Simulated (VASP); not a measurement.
Ce (relaxed from the fcc structure, space group Fm-3m): computed properties

Computed with r2SCAN meta-GGA, VASP's PBE PAW potentials (set 64) (plane waves; VASP 6.6.1).

```yaml
space_group: Fm-3m (225)
cell: a = 4.6400 Å, b = 4.6400 Å, c = 4.6400 Å, α = 90.00°, β = 90.00°, γ = 90.00°
volume_per_atom: 24.97 Å³/atom
band gap (over mesh and band path): none (metal, semimetal or under 0.01 eV)
density: 9.32 g/cm³
```

```yaml
crystal:
  lattice:
    - [0.00000, 2.32001, 2.32001]
    - [2.32001, 0.00000, 2.32001]
    - [2.32001, 2.32001, 0.00000]
  atoms:
    - { symbol: Ce, position: [0.00000, 0.00000, 0.00000] }
```

The structure was generated: Ce was put into the fcc type (Fm-3m), that of its α and γ phases. No magnetic moments were set, so the result stands for nonmagnetic, collapsed Ce (closer to the α phase), not for γ-Ce with its local 4f moments. It was relaxed first, which changed the volume by -27 %. Symmetry was kept, so distortions that lower it aren't found.
